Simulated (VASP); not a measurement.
Calculation: revPBE GGA, VASP's PBE PAW potentials (set 64) (plane waves; VASP 6.6.1).

VASP ran on this input.

**KPOINTS**
```
Automatic
0
Gamma
 7 7 3
```

INCAR:
```
! general
SYSTEM  = SnS2
PREC    = Accurate
ENCUT   = 520
LREAL   = F   ! projection in real space or not
LASPH   = T   ! aspherical one-centre terms

! electronic loop
EDIFF   = 1E-7   ! SCF stop (eV)
NELM    = 100   ! most electronic steps
ALGO    = Normal
LMAXMIX = 4

! smearing
ISMEAR  = 0
SIGMA   = 0.05

! functional
GGA     = RE

! ions
IBRION  = 2
NSW     = 30   ! most ionic steps
ISIF    = 4   ! ions and shape, fixed volume
EDIFFG  = -0.01   ! ionic stop

! output
LWAVE   = F
LCHARG  = F
```

### POSCAR
```
SnS2
1
    1.9013692857    -3.2932685041     0.0000000000
    1.9013692857     3.2932685041     0.0000000000
    0.0000000000     0.0000000000     7.9962394497
Sn S
1 2
Direct
  0.0000000000   0.0000000000   0.0000000000
  0.3333330000   0.6666670000   0.1886712730
  0.6666670000   0.3333330000   0.8113287270
```

POTCAR, in this order: Sn_d S (PBE.64 set). Program: vasp_std.

Q: What will the output report for the number of irreducible k-points (NKPTS), largest plane-wave count, number of space-group operations, FFT grid (NGX, NGY, NGZ)?

A: 
The number of irreducible k-points (NKPTS) is 20 and the largest plane-wave count is 2710. The number of space-group operations comes out as 12 and the FFT grid (NGX, NGY, NGZ) comes out as 28 × 28 × 60.

The compound is SnS2 in the 1T layered structure. This cell is one point of a volume scan, at 1.06 of the reference volume. Symmetry was kept, so distortions that lower it aren't found.
